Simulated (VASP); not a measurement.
OSZICAR of a VASP run on NbC (rock salt):

### OSZICAR
```
       N       E                     dE             d eps       ncg     rms          rms(c)
DAV:   1     0.153585260303E+03    0.15359E+03   -0.93972E+03  2504   0.144E+03
DAV:   2    -0.148189050053E+02   -0.16840E+03   -0.16122E+03  2896   0.503E+02
DAV:   3    -0.237264142125E+02   -0.89075E+01   -0.85631E+01  3592   0.953E+01
DAV:   4    -0.242801274117E+02   -0.55371E+00   -0.54955E+00  3816   0.236E+01
DAV:   5    -0.243010736898E+02   -0.20946E-01   -0.20913E-01  3804   0.374E+00    0.140E+01
DAV:   6    -0.205440310632E+02    0.37570E+01   -0.18955E+01  3820   0.393E+01    0.402E+00
DAV:   7    -0.204476051536E+02    0.96426E-01   -0.64974E-01  3428   0.894E+00    0.252E+00
DAV:   8    -0.204489866339E+02   -0.13815E-02   -0.10577E-01  3240   0.339E+00    0.629E-01
DAV:   9    -0.204465167514E+02    0.24699E-02   -0.24492E-02  3592   0.114E+00    0.310E-01
DAV:  10    -0.204467769147E+02   -0.26016E-03   -0.13463E-03  3508   0.484E-01    0.114E-01
DAV:  11    -0.204466744417E+02    0.10247E-03   -0.59573E-04  3072   0.185E-01    0.247E-02
DAV:  12    -0.204466741698E+02    0.27181E-06   -0.29813E-05  3492   0.731E-02    0.902E-03
DAV:  13    -0.204466736908E+02    0.47909E-06   -0.22765E-06  3604   0.148E-02    0.425E-03
DAV:  14    -0.204466737935E+02   -0.10275E-06   -0.53541E-07  3424   0.891E-03    0.103E-03
DAV:  15    -0.204466737244E+02    0.69056E-07   -0.85425E-08  1716   0.307E-03
   1 F= -.20446674E+02 E0= -.20446372E+02  d E =-.905478E-03
```

Q: Which electronic solver shows in the log?

A: It is blocked Davidson (ALGO = Normal, or the opening steps of other solvers). The INCAR had ALGO = Normal.

Q: Can the final energy be trusted as converged?

A: Self-consistency was reached. It stopped with EDIFF = 1E-7, NELM = 100 (PW91 GGA, plane waves, VASP's PBE PAW potentials (set 64)).

The compound is NbC in the rock salt structure. This cell is one point of a volume scan, at 0.94 of the reference volume. The electron count is odd and the run is not spin-polarised, which forces a metal.
